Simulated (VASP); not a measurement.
These are r2SCAN meta-GGA, VASP's PBE PAW potentials (set 64) (plane waves; VASP 6.6.1) values and carry that method's errors.

VASP ran on this input.

INCAR:
```
SYSTEM = GaN
PREC = Accurate
ENCUT = 600
EDIFF = 1E-7
NELM = 100
ALGO = Normal
LREAL = .FALSE.
LASPH = .TRUE.
ISMEAR = 0
SIGMA = 0.05
METAGGA = R2SCAN
LMIXTAU = .TRUE.
LMAXMIX = 4
LWAVE = .FALSE.
LCHARG = .FALSE.
ISIF = 2
```

**POSCAR**
```
GaN
1
    0.0000000000     2.2527067553     2.2527067553
    2.2527067553     0.0000000000     2.2527067553
    2.2527067553     2.2527067553    -0.0000000000
Ga N
1 1
Direct
 -0.0443910419  -0.0443910419   0.0443910419
  0.2500000000   0.2500000000   0.2500000000
```

File KPOINTS:
```
Automatic mesh
0
Gamma
10 10 10
0 0 0
```

POTCAR, in this order: Ga_d N (PBE.64 set). Program: vasp_std.

Problem. Predict the energy per atom (σ→0), pressure, largest force, band gap (on the k-mesh).

Solution. 
```json
{
  "energy per atom (σ→0)": "-10.824 eV/atom",
  "band gap (on the k-mesh)": "1.88 eV",
  "pressure": "4.09 GPa",
  "largest_force": "0.09486 Ry/bohr"
}
```

File OSZICAR:
```
...
DAV:  17    -0.216474135297E+02    0.81539E-05   -0.12290E-05  5614   0.857E-02    0.157E-02
DAV:  18    -0.216474187713E+02   -0.52417E-05   -0.47790E-06  4601   0.314E-02    0.913E-03
DAV:  19    -0.216474193771E+02   -0.60582E-06   -0.47014E-06  6258   0.367E-02    0.401E-03
DAV:  20    -0.216474203002E+02   -0.92308E-06   -0.54757E-07  4501   0.923E-03    0.400E-03
DAV:  21    -0.216474205827E+02   -0.28250E-06   -0.16817E-07  3587   0.527E-03    0.135E-03
DAV:  22    -0.216474209532E+02   -0.37046E-06   -0.55972E-08  2933   0.302E-03    0.700E-04
DAV:  23    -0.216474209722E+02   -0.19060E-07   -0.12181E-08  2313   0.192E-03
   1 F= -.21647421E+02 E0= -.21647421E+02  d E =-.866362E-15
```

The compound is GaN in the zinc blende structure, a metastable form; wurtzite is the usual one. This cell was strained or had an atom moved on purpose.
